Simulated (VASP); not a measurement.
Input for VASP

**INCAR**
```
! general
SYSTEM  = CsH
PREC    = Accurate
ENCUT   = 400
LREAL   = .FALSE.
LASPH   = .TRUE.

! electronic loop
EDIFF   = 1E-6
NELM    = 100
ALGO    = Normal   ! blocked Davidson
LMAXMIX = 4

! smearing
ISMEAR  = 0   ! Gaussian
SIGMA   = 0.05

! functional
GGA     = PE   ! PBE

! output
LWAVE   = .FALSE.
LCHARG  = .TRUE.
```

**POSCAR**
```
CsH
1
    3.8434697825     0.0000000000    -0.0000000000
   -0.0000000000     3.8434697825    -0.0000000000
   -0.0000000000     0.0000000000     3.8434697825
Cs H
1 1
Direct
  0.0000000000   0.0000000000   0.0000000000
  0.5000000000   0.5000000000   0.5000000000
```

File KPOINTS:
```
Automatic
0
G
 6 6 6
0 0 0
```

POTCAR, in this order: Cs_sv H (PBE.64 set). Program: vasp_std.

Write an equivalent input for the unnamed code.

One equivalent input (not run):
Unnamed-code input:
```yaml
crystal:
  lattice:
    - [3.8434698, 0.0000000, 0.0000000]
    - [0.0000000, 3.8434698, 0.0000000]
    - [0.0000000, 0.0000000, 3.8434698]
  atoms:
    - { symbol: Cs, position: [0.0000000, 0.0000000, 0.0000000] }
    - { symbol: H, position: [0.5000000, 0.5000000, 0.5000000] }
kpoints:
  mp_grid: { grid: [6, 6, 6] }
hamiltonian:
  xc: pbe
  pseudopotentials: { kind: paw }
scf:
  occupations: { method: gaussian, width: 0.05 }
  max_iter: 100
output: { forces: true, stress: true, eigenvalues: true }
```
Limits of the translation: each code has its own PAW files, so the cut-off isn't converted (ENCUT is set for VASP's; basis.ecutwfc is left out, and the unnamed code then takes the one that its files recommend); the unnamed code stops its SCF on the density residual and VASP on the energy change (EDIFF).

The structure comes from a computed database's CsH entry (Pm-3m); how it stands against other phases isn't given here. It was relaxed first.
